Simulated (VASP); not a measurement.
Method: r2SCAN meta-GGA, VASP's PBE PAW potentials (set 64) (plane waves; VASP 6.6.1).

Input for VASP

File KPOINTS:
```
Automatic mesh
0
Gamma
1 1 1
0 0 0
```

**POSCAR**
```
Sr atom
26.0
  0.4615384615   0.0000000000   0.0000000000
  0.0000000000   0.4807692308   0.0000000000
  0.0000000000   0.0000000000   0.5000000000
Sr
1
Cart
  0.0000000000   0.0000000000   0.0000000000
```

### INCAR
```
! general
SYSTEM   =  Sr atom
PREC     =  Normal
ENCUT    =  520
LREAL    =  .FALSE.
LASPH    =  .TRUE.
ISYM     =  0

! electronic loop
EDIFF    =  1E-6
NELM     =  200
ALGO     =  All
LMAXMIX  =  4
LMIXTAU  =  .TRUE.

! smearing
ISMEAR   =  0
SIGMA    =  0.01

! functional
METAGGA  =  R2SCAN

! spin
ISPIN    =  2
MAGMOM   =  0
NUPDOWN  =  0

! output
LWAVE    =  .FALSE.
LCHARG   =  .FALSE.
LORBIT   =  10
```

POTCAR, in this order: Sr_sv (PBE.64 set). Program: vasp_gam. Read from the step before: WAVECAR.

The run wrote:

OSZICAR:
```
       N       E                     dE             d eps       ncg     rms           ort
SDA:   1    -0.132804665979E+02   -0.13280E+02    0.00000E+00     9   0.677E-01   0.000E+00
CGA:   2    -0.133078955917E+02   -0.27429E-01   -0.27424E-01     9   0.207E-01   0.409E-04
CGA:   3    -0.133104444024E+02   -0.25488E-02   -0.25530E-02     9   0.444E-02   0.399E-04
CGA:   4    -0.133112477447E+02   -0.80334E-03   -0.80510E-03     9   0.202E-02   0.562E-04
CGA:   5    -0.133117209741E+02   -0.47323E-03   -0.47214E-03     9   0.120E-02   0.485E-04
CGA:   6    -0.133120787951E+02   -0.35782E-03   -0.35608E-03     9   0.853E-03   0.219E-04
CGA:   7    -0.133122698901E+02   -0.19110E-03   -0.19107E-03     9   0.282E-03   0.150E-04
CGA:   8    -0.133123331177E+02   -0.63228E-04   -0.63205E-04     9   0.707E-04   0.119E-04
CGA:   9    -0.133123490057E+02   -0.15888E-04   -0.15900E-04     9   0.181E-04   0.430E-05
CGA:  10    -0.133123538914E+02   -0.48856E-05   -0.48645E-05     9   0.525E-05   0.628E-06
CGA:  11    -0.133123554296E+02   -0.15382E-05   -0.15373E-05     9   0.179E-05   0.197E-07
CGA:  12    -0.133123559437E+02   -0.51413E-06   -0.50247E-06     9   0.670E-06   0.220E-06
   1 F= -.13312356E+02 E0= -.13312356E+02  d E =-.166434E-32  mag=     0.0000
```

File OUTCAR:
```
------------------------ aborting loop because EDIFF is reached ----------------------------------------
  FORCE on cell =-STRESS in cart. coord.  units (eV):
  Direction    XX          YY          ZZ          XY          YZ          ZX
  --------------------------------------------------------------------------------------
  Total       -0.0398055     -0.0252882     -0.0185195     -0.0000101     -0.0000022     -0.0000057
  in kB       -0.0327054     -0.0207776     -0.0152161     -0.0000083     -0.0000018     -0.0000047
  external PRESSURE =      -0.0228997 kB  Pullay stress =       0.0000000 kB
  volume of cell :     1950.00
      direct lattice vectors                 reciprocal lattice vectors
    12.000000000  0.000000000  0.000000000     0.083333333  0.000000000  0.000000000
     0.000000000 12.500000000  0.000000000     0.000000000  0.080000000  0.000000000
     0.000000000  0.000000000 13.000000000     0.000000000  0.000000000  0.076923077
 POSITION                                       TOTAL-FORCE (eV/Angst)
 -----------------------------------------------------------------------------------
      0.00000      0.00000      0.00000        -0.000024     -0.000042     -0.000005
 -----------------------------------------------------------------------------------
    total drift:                               -0.000024     -0.000042     -0.000005
  FREE ENERGIE OF THE ION-ELECTRON SYSTEM (eV)
  ---------------------------------------------------
  free  energy   TOTEN  =       -13.3123559437 eV

  energy  without entropy=      -13.3123559437  energy(sigma->0) =      -13.31235594

 total charge

# of ion       s       p       d       tot
------------------------------------------
    1        2.135   5.703   0.000   7.838

 magnetization (x)

# of ion       s       p       d       tot
------------------------------------------
    1        0.000  -0.000  -0.000   0.000
```
(Selected blocks of OUTCAR.)

The atom is in its closed-shell 5s² singlet ground state.

The cell is a free atom in a box.
